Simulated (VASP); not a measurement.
Level of theory: PBEsol GGA, VASP's PBE PAW potentials (set 64) (plane waves; VASP).

VASP ran on this input.

**INCAR**
```
# general
SYSTEM =PbSe
PREC   =Accurate
ENCUT  =500   # plane-wave cut-off (eV)
LREAL  =.False.   # projection in real space or not
LASPH  =.True.   # aspherical one-centre terms

# electronic loop
EDIFF  =1E-6   # SCF stop (eV)
NELM   =100
ALGO   =Normal
LMAXMIX=4   # l cut-off of mixed one-centre charges

# smearing
ISMEAR =0
SIGMA  =0.05

# functional
GGA    =PS   # PBEsol

# ions
IBRION =2
NSW    =40
ISIF   =3   # ions, shape and volume
EDIFFG =-0.02   # ionic stop
PSTRESS=100

# output
LWAVE  =.False.
LCHARG =.False.
```

KPOINTS:
```
Automatic mesh
0
Gamma
8 8 8
0 0 0
```

File POSCAR:
```
PbSe
1.0
  0.0000000000   2.9131823050   2.9131823050
  2.9131823050   0.0000000000   2.9131823050
  2.9131823050   2.9131823050   0.0000000000
Pb Se
1 1
direct
  0.0000000000   0.0000000000   0.0000000000
  0.5000000000   0.5000000000   0.5000000000
```

POTCAR, in this order: Pb_d Se (PBE.64 set). Program: vasp_std.

Output

**OSZICAR**
```
       N       E                     dE             d eps       ncg     rms          rms(c)
DAV:   1     0.155423918361E+03    0.15542E+03   -0.96308E+03   812   0.149E+03
DAV:   2     0.322922922578E+01   -0.15219E+03   -0.14926E+03   824   0.353E+02
DAV:   3    -0.865119479320E+01   -0.11880E+02   -0.11735E+02  1112   0.103E+02
DAV:   4    -0.890173759031E+01   -0.25054E+00   -0.25038E+00   832   0.174E+01
DAV:   5    -0.891015715372E+01   -0.84196E-02   -0.84194E-02  1154   0.328E+00    0.330E+00
DAV:   6    -0.872445485856E+01    0.18570E+00   -0.42991E-01  1242   0.674E+00    0.202E+00
DAV:   7    -0.871483140038E+01    0.96235E-02   -0.94861E-02  1000   0.210E+00    0.890E-01
DAV:   8    -0.871487212430E+01   -0.40724E-04   -0.86000E-03  1004   0.132E+00    0.689E-02
DAV:   9    -0.871474312109E+01    0.12900E-03   -0.10623E-03  1206   0.445E-01    0.485E-02
DAV:  10    -0.871475537174E+01   -0.12251E-04   -0.91133E-05   878   0.894E-02    0.163E-02
DAV:  11    -0.871475346448E+01    0.19073E-05   -0.28842E-05  1216   0.708E-02    0.107E-02
DAV:  12    -0.871475318874E+01    0.27574E-06   -0.21951E-06   866   0.149E-02
   1 F= -.56285650E+01 E0= -.56285650E+01  d E =-.562857E+01
```

### OUTCAR
```
------------------------ aborting loop because EDIFF is reached ----------------------------------------
  FORCE on cell =-STRESS in cart. coord.  units (eV):
  Direction    XX          YY          ZZ          XY          YZ          ZX
  --------------------------------------------------------------------------------------
  Total        3.0647294      3.0647294      3.0647294      0.0000000      0.0000000      0.0000000
  in kB       99.3046836     99.3046836     99.3046836      0.0000000      0.0000000      0.0000000
  external PRESSURE =      -0.6953164 kB  Pullay stress =     100.0000000 kB
  volume of cell :       49.45
      direct lattice vectors                 reciprocal lattice vectors
     0.000000000  2.913182305  2.913182305    -0.171633612  0.171633612  0.171633612
     2.913182305  0.000000000  2.913182305     0.171633612 -0.171633612  0.171633612
     2.913182305  2.913182305  0.000000000     0.171633612  0.171633612 -0.171633612
  FREE ENERGIE OF THE ION-ELECTRON SYSTEM (eV)
  ---------------------------------------------------
  free  energy   TOTEN  =        -8.7147531887 eV

  energy  without entropy=       -8.7147531887  energy(sigma->0) =       -8.71475319
  enthalpy is  TOTEN    =        -5.6285650110 eV   P V=        3.0861881777

 reached required accuracy - stopping structural energy minimisation
```
(Selected blocks of OUTCAR.)

File OUTCAR:
```
 val. band max:        6.6783771889   @ k =   0.5000   0.0000   0.0000

 cond. band min:       7.0777323644   @ k =   0.5000   0.0000   0.0000


 Fermi energy:         6.8791660498

 k-point     1 :       0.0000    0.0000    0.0000
  band No.  band energies     occupation
      1     -10.2004      2.00000
      2     -10.2004      2.00000
      3     -10.1922      2.00000
      4     -10.1922      2.00000
      5     -10.1922      2.00000
      6      -8.1175      2.00000
      7       0.8247      2.00000
      8       4.2892      2.00000
      9       4.2892      2.00000
     10       4.2892      2.00000
     11      11.8809      0.00000
     12      11.8809      0.00000
     13      11.8809      0.00000
     14      12.9871      0.00000

 k-point     2 :       0.1250    0.0000    0.0000
  band No.  band energies     occupation
      1     -10.2068      2.00000
      2     -10.2068      2.00000
      3     -10.1919      2.00000
      4     -10.1844      2.00000
      5     -10.1844      2.00000
      6      -7.9647      2.00000
      7       0.1499      2.00000
      8       4.3442      2.00000
      9       4.3442      2.00000
     10       4.8006      2.00000
     11      10.5446      0.00000
     12      10.9811      0.00000
     13      10.9811      0.00000
     14      12.8152      0.00000

 k-point     3 :       0.2500    0.0000    0.0000
  band No.  band energies     occupation
      1     -10.2241      2.00000
      2     -10.2241      2.00000
      3     -10.1918      2.00000
      4     -10.1635      2.00000
      5     -10.1635      2.00000
      6      -7.5356      2.00000
      7      -1.1582      2.00000
      8       4.5042      2.00000
      9       4.5042      2.00000
     10       5.6275      2.00000
     11       8.9060      0.00000
     12       9.6168      0.00000
     13       9.6168      0.00000
     14      13.0536      0.00000

 k-point     4 :       0.3750    0.0000    0.0000
  band No.  band energies     occupation
...
```

Unless said otherwise, spin-orbit coupling is left out, though it shifts the bands of the heavy elements here.

The compound is PbSe in the rock salt structure. It was relaxed under an external pressure of 10 GPa, where rock salt is no longer the stable phase of PbSe: the structure is held by symmetry. The band edges printed are the extremes over the 8 × 8 × 8 mesh only. Compression can swap the order of the two edge states at L, and without spin-orbit coupling the bands can then meet between mesh points near L, so the 0.40 eV between them is the gap at L and not a converged band gap.
